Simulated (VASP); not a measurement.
A convergence study with VASP on Hf (space group no. 194 when undisturbed): a few settings are varied, all else stays as given below, so the limit is that of these other settings. One atom is moved off its site, so that forces are finite.

```
CELL_PARAMETERS angstrom
      1.60298    -2.77643     0.00000
      1.60298     2.77643     0.00000
      0.00000     0.00000     5.07525
ATOMIC_POSITIONS crystal
  Hf 0.33333 0.66667 0.25985
  Hf 0.66667 0.33333 0.75000
```

These are PBE GGA, VASP's PBE PAW potentials (set 64) (plane waves; VASP) values and carry that method's errors. The last row used: 300 eV cut-off, 20×20×12 Γ-centred mesh, Fermi-Dirac smearing of 0.010 eV, potentials Hf_pv.

```csv
setting,E (eV/atom),pressure (GPa),largest force (eV/Å),irreducible k-points
SIGMA = 1.0,-10.0633,8.56,0.360,473
SIGMA = 0.5,-9.8921,2.36,0.289,473
SIGMA = 0.3,-9.9009,0.22,0.230,473
SIGMA = 0.2,-9.9120,-0.50,0.198,473
SIGMA = 0.1,-9.9186,-0.86,0.170,473
SIGMA = 0.05,-9.9196,-0.92,0.160,473
SIGMA = 0.02,-9.9198,-0.95,0.156,473
SIGMA = 0.01,-9.9199,-0.95,0.155,473
```

VASP warned of too few bands at SIGMA = 1.0; SIGMA = 0.5; SIGMA = 0.3. The highest band is still partly occupied there, so these rows mix the effect of the smearing with that of missing bands and need more bands to be trusted.

Left out are rungs that failed or repeat a setting and relaxations that didn't move; long series are thinned to 24 rows.

The structure is a typed hcp Hf crystal, whose space group drops from no. 194 to no. 164 with the moved atom. The cell was not relaxed at this level.
